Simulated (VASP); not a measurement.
A convergence study with VASP on ZrN (space group no. 225 when undisturbed): only the threshold of the self-consistency loop (EDIFF, in eV) is varied, all else stays as given below, so the limit is that of these other settings. One atom is moved off its site, so that forces are finite.

```xyz
2
Lattice="0.0000 2.2831 2.2831 2.2831 0.0000 2.2831 2.2831 2.2831 0.0000" Properties=species:S:1:pos:R:3 pbc="T T T"
Zr     0.0000     0.0000     0.0500
N      2.2831     2.2831     2.2831
```

Calculation: PBE GGA, VASP's PBE PAW potentials (set 64) (plane waves; VASP). The last row used: 400 eV cut-off, 12×12×12 Γ-centred mesh, Gaussian smearing of 0.10 eV, potentials Zr_sv N.

```csv
setting,E (eV/atom),pressure (GPa),irreducible k-points
EDIFF = 1E-01,-10.1826,9.29,163
EDIFF = 1E-02,-10.1796,1.53,163
EDIFF = 1E-03,___,1.40,163
EDIFF = 1E-04,-10.1794,___,163
EDIFF = 1E-05,-10.1794,2.35,163
EDIFF = 1E-06,-10.1794,2.33,163
EDIFF = 1E-07,-10.1794,2.32,163
EDIFF = 1E-08,-10.1794,2.32,163
EDIFF = 1E-10,-10.1794,2.32,163
```

### Question
Some entries are withheld; supply them.

### Answer

- EDIFF = 1E-03, E (eV/atom): -10.1795
- EDIFF = 1E-04, pressure (GPa): 2.28

Left out are rungs that failed or repeat a setting and relaxations that didn't move; long series are thinned to 24 rows.

The structure is a typed ZrN crystal (space group no. 225). The cell was not relaxed at this level, it is distorted from the ideal structure. The electron count is odd and the run is not spin-polarised, which forces a metal.
